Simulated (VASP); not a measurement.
Level of theory: LDA (Ceperley-Alder, Perdew-Zunger), VASP's LDA PAW potentials (set 64) (plane waves; VASP).

Input for VASP

**INCAR**
```
SYSTEM = ZnSe
PREC = Accurate
ENCUT = 500
EDIFF = 1E-6
NELM = 100
ALGO = Normal
LREAL = .FALSE.
LASPH = .TRUE.
ISMEAR = 0
SIGMA = 0.05
LMAXMIX = 4
LWAVE = .FALSE.
LCHARG = .FALSE.
IBRION = 2
ISIF = 3
NSW = 30
EDIFFG = -0.01
LATTICE_CONSTRAINTS = .FALSE. .FALSE. .TRUE.
```

KPOINTS:
```
kpoints
0
gamma
  4 6 6
0 0 0
```

**POSCAR**
```
ZnSe
1
    5.4506140809     0.0000000000     0.0000000000
    0.0000000000     3.8642393327     0.0000000000
    0.0000000000     0.0000000000     4.0160392510
Zn Se
2 2
Direct
  0.0037625779   0.0000000000   0.0000000000
  0.5037625779   0.5000000000   0.5000000000
  0.2462374221   0.0000000000   0.5000000000
  0.7462374221   0.5000000000   0.0000000000
```

POTCAR, in this order: Zn Se (LDA.64 set). Program: vasp_std.

The run wrote:

### OSZICAR
```
       N       E                     dE             d eps       ncg     rms          rms(c)
DAV:   1     0.225277408442E+03    0.22528E+03   -0.17141E+04  2112   0.187E+03
DAV:   2     0.483948675992E+01   -0.22044E+03   -0.21564E+03  2232   0.367E+02
DAV:   3    -0.149734385596E+02   -0.19813E+02   -0.19709E+02  2514   0.113E+02
DAV:   4    -0.153403541709E+02   -0.36692E+00   -0.36668E+00  2406   0.155E+01
DAV:   5    -0.153435125661E+02   -0.31584E-02   -0.31581E-02  2472   0.138E+00    0.813E+00
DAV:   6    -0.147432757264E+02    0.60024E+00   -0.15900E+00  2756   0.377E+01    0.600E+00
DAV:   7    -0.147198153808E+02    0.23460E-01   -0.10827E+00  2208   0.665E+00    0.215E+00
DAV:   8    -0.147101258185E+02    0.96896E-02   -0.29027E-02  2730   0.234E+00    0.675E-01
DAV:   9    -0.147084559346E+02    0.16699E-02   -0.87418E-03  2826   0.154E+00    0.112E-01
DAV:  10    -0.147084492166E+02    0.67180E-05   -0.40197E-04  2686   0.328E-01    0.680E-02
DAV:  11    -0.147084649030E+02   -0.15686E-04   -0.96239E-05  3114   0.114E-01    0.923E-03
DAV:  12    -0.147084636630E+02    0.12400E-05   -0.19680E-05  2786   0.928E-02    0.370E-03
DAV:  13    -0.147084638108E+02   -0.14784E-06   -0.16450E-06  1454   0.182E-02
   1 F= -.14708464E+02 E0= -.14708464E+02  d E =-.147085E+02
```

File OUTCAR:
```
------------------------ aborting loop because EDIFF is reached ----------------------------------------
  FORCE on cell =-STRESS in cart. coord.  units (eV):
  Direction    XX          YY          ZZ          XY          YZ          ZX
  --------------------------------------------------------------------------------------
  Total        1.2179653      1.7265682     -0.0232537      0.0000000      0.0000000      0.0000000
  in kB       23.0694958     32.7029501     -0.4404495      0.0000000      0.0000000      0.0000000
  external PRESSURE =      18.4439988 kB  Pullay stress =       0.0000000 kB
  volume of cell :       84.59
      direct lattice vectors                 reciprocal lattice vectors
     5.450614081  0.000000000  0.000000000     0.183465566  0.000000000  0.000000000
     0.000000000  3.864239333  0.000000000     0.000000000  0.258783143  0.000000000
     0.000000000  0.000000000  4.016039251     0.000000000  0.000000000  0.249001550
  FREE ENERGIE OF THE ION-ELECTRON SYSTEM (eV)
  ---------------------------------------------------
  free  energy   TOTEN  =       -14.7084638108 eV

  energy  without entropy=      -14.7084638108  energy(sigma->0) =      -14.70846381

 reached required accuracy - stopping structural energy minimisation
```
(Selected blocks of OUTCAR.)

The compound is ZnSe in the zinc blende structure. This is a bulk cell without vacuum, strained as in a (110) film: the first two axes are held about 2 % shorter than in unstrained ZnSe at the LDA level, and the third is free to relax.
